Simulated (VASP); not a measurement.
Computed with MS2 meta-GGA, VASP's PBE PAW potentials (set 64) (plane waves; VASP).

Input for VASP

**INCAR**
```
# general
SYSTEM  = HgS
PREC    = Accurate
ENCUT   = 520   # plane-wave cut-off (eV)
LREAL   = .False.   # projection in real space or not
LASPH   = .True.   # aspherical one-centre terms

# electronic loop
EDIFF   = 1E-6   # SCF stop (eV)
NELM    = 100   # most electronic steps
ALGO    = Normal
LMAXMIX = 6
LMIXTAU = .True.

# smearing
ISMEAR  = 1   # Methfessel-Paxton
SIGMA   = 0.1   # width (eV)

# functional
METAGGA = MS2

# ions
IBRION  = 2
NSW     = 60   # most ionic steps
ISIF    = 3
EDIFFG  = -0.01   # ionic stop

# output
LWAVE   = .False.
LCHARG  = .False.
```

KPOINTS:
```
Automatic mesh
0
Gamma
10 10 10
0 0 0
```

POSCAR:
```
HgS
1
    0.0000000000     2.9646484885     2.9646484885
    2.9646484885     0.0000000000     2.9646484885
    2.9646484885     2.9646484885     0.0000000000
Hg S
1 1
Direct
  0.0000000000   0.0000000000   0.0000000000
  0.2500000000   0.2500000000   0.2500000000
```

POTCAR, in this order: Hg S (PBE.64 set). Program: vasp_std.

Unless said otherwise, spin-orbit coupling is left out, though it shifts the bands of the heavy elements here.

Question: What does the run give for the energy per atom (σ→0), band gap (on the k-mesh)?

Answer: 
```
Property                                                    Result
------------------------  ----------------------------------------
energy per atom (σ→0)                                5.068 eV/atom
band gap (on the k-mesh)  none (metal, semimetal or under 0.01 eV)
```

File OSZICAR:
```
...
DAV:  14     0.101370039963E+02   -0.81727E-03   -0.72001E-04  1242   0.378E-01    0.522E-02
DAV:  15     0.101370667453E+02    0.62749E-04   -0.15206E-04  1252   0.146E-01    0.416E-02
DAV:  16     0.101369861905E+02   -0.80555E-04   -0.48128E-05  1237   0.964E-02    0.235E-02
DAV:  17     0.101369769397E+02   -0.92508E-05   -0.10220E-05  1367   0.401E-02    0.105E-02
DAV:  18     0.101369731230E+02   -0.38168E-05   -0.13379E-06   908   0.130E-02    0.455E-03
DAV:  19     0.101369699051E+02   -0.32179E-05   -0.10300E-06   849   0.140E-02    0.303E-03
DAV:  20     0.101369704999E+02    0.59478E-06   -0.19173E-07   626   0.691E-03
   1 F= 0.10136970E+02 E0= 0.10136905E+02  d E =0.101370E+02
```

The compound is HgS in the zinc blende structure, metacinnabar; cinnabar is the stable form. It was relaxed first. The start is the result of an earlier pass.
